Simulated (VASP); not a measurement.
Data:

```
YN
1.0
    0.00000     2.44000     2.44000
    2.44000     0.00000     2.44000
    2.44000     2.44000     0.00000
Y N
1 1
Cartesian
  0.12000   0.05000   0.00000
  2.44000   2.44000   2.44000
```

Method: PBE GGA, VASP's PBE PAW potentials (set 64) (plane waves; VASP). Numerical set-up: 520 eV cut-off, 7×7×7 Γ-centred mesh, Gaussian smearing of 0.050 eV, potentials Y_sv N.

**Question.** The ions are relaxed. What does this cell relax into?

**Answer.** 
```
YN
1.0
    0.00000     2.44000     2.44000
    2.44000     0.00000     2.44000
    2.44000     2.44000     0.00000
Y N
1 1
Cartesian
  0.05959   2.46984   2.44000
  2.50041   2.46016   2.44000
```
Space group Fm-3m (225), at a tolerance of 0.03 Å.

**Question.** How much energy does the relaxation gain?

**Answer.** The energy (σ→0) changes by -7.4 meV/atom, in 7 ionic steps.

| step | E(σ→0) (eV) | max force (eV/Å) | pressure (GPa) | volume (Å³) |
|---|---|---|---|---|
| 1 | -18.2065 | 0.314 | 3.06 | 29.05 |
| 2 | -18.2142 | 0.196 | 2.81 | 29.05 |
| 3 | -18.2212 | 0.014 | 2.55 | 29.05 |
| 4 | -18.2212 | 0.013 | 2.55 | 29.05 |
| 5 | -18.2212 | 0.012 | 2.55 | 29.05 |
| 6 | -18.2213 | 0.010 | 2.55 | 29.05 |
| 7 | -18.2213 | 0.005 | 2.54 | 29.05 |

The compound is YN in the rock salt structure. In the starting cell atoms are displaced from their ideal sites. This run relaxes the ions in a fixed cell. Symmetry was kept, so distortions that lower it aren't found.
